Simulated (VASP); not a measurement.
```
Hf
1.0
    1.66448    -2.77208     0.00000
    1.66448     2.77208     0.00000
    0.00000     0.00000     5.26106
Hf
2
Direct
  0.33333   0.66667   0.25000
  0.66667   0.33333   0.75000
```

The numbers are results of PBE GGA, VASP's PBE PAW potentials (set 64) (plane waves; VASP), not measurements. Run with 480 eV cut-off, 12×12×8 Γ-centred mesh, first-order Methfessel-Paxton smearing of 0.10 eV, potentials Hf_pv.

Question: Which forces act on the atoms, in eV/Å?

Answer: 
| atom | Fx | Fy | Fz |
|---|---|---|---|
| Hf1 | 0.000 | 0.084 | 0.000 |
| Hf2 | 0.000 | -0.084 | 0.000 |

Question: Give the stress tensor in GPa (positive for a compressed cell).

Answer: 
```
-9.01   0.00   0.00
 0.00  -4.23   0.00
 0.00   0.00  -9.00
```
The pressure is its mean diagonal, -7.41 GPa.

The compound is Hf in the hcp structure. This cell was strained or had an atom moved on purpose.
